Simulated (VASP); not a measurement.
Runs of VASP 6.6.1 on Na2B. It takes space group Cmmm (No. 65, orthorhombic). Conventional cell: a = 5.426 Å, b = 5.607 Å, c = 3.671 Å, α = 90.00°, β = 90.00°, γ = 90.00°. Around Na (site symmetry 2/m) lie 2 B at 1.95 Å. Around B (site symmetry mmm) lie 4 Na at 1.95 Å. The cell was built by a generator and needn't be a form met in nature.

| task | level | potentials or basis | cell | cutoff (eV) | smearing | gap on the mesh (eV) | pressure (GPa) | relaxed volume (Å³/atom) |
| --- | --- | --- | --- | --- | --- | --- | --- | --- |
| single point | PBE | VASP PAW PBE potentials, release 64 (Na_pv, B) | as given | 520 | fermi-dirac 0.05 eV | none | 32.6 | - |
| relaxation of cell and atoms | PBE | VASP PAW PBE potentials, release 64 (Na_pv, B) | relaxed | 600 | methfessel-paxton 0.1 eV | none | 0.0 | (a) |
| density of states | r2SCAN+rVV10 | VASP PAW PBE potentials, release 64 (Na_pv, B_s) | as given | 400 | tetrahedron | none | 32.4 | - |
| relaxation of cell and atoms | LDA | VASP PAW LDA potentials, release 64 (Na_pv, B) | relaxed | 600 | methfessel-paxton 0.1 eV | none | 0.0 | 21.17 |

Alike in all rows: no spin polarisation; k mesh 7 × 7 × 7.

Problem. Fill in the values left out.

Solution. (a) 23.22.

Caveats: the pressure on the cell as given is tens of GPa (some runs); the volume moved by over 15 % at a fixed basis, so the end points are rough (some runs); the PAW data sets were made with another functional, which shifts forces and pressure a little (some runs).

A k mesh can miss the band edges.

A gap of «none» marks a metal or a gap under the smearing width.

Not every run made on this cell is shown here.

Cost: 4 timed runs behind this (inputs of 3 atoms) took 29 s to 6.2 min of wall time each, on one MPI rank of AMD EPYC 9R45 (Zen 5). Among them: PBE single point, 29 s; LDA cell relaxation, 3.3 min; PBE cell relaxation, 6.2 min. Launch command: `mpirun -np 1 vasp_std > vasp.out`. Each time covers all that its run computed. The hosts were shared with other jobs, which can slow a run.
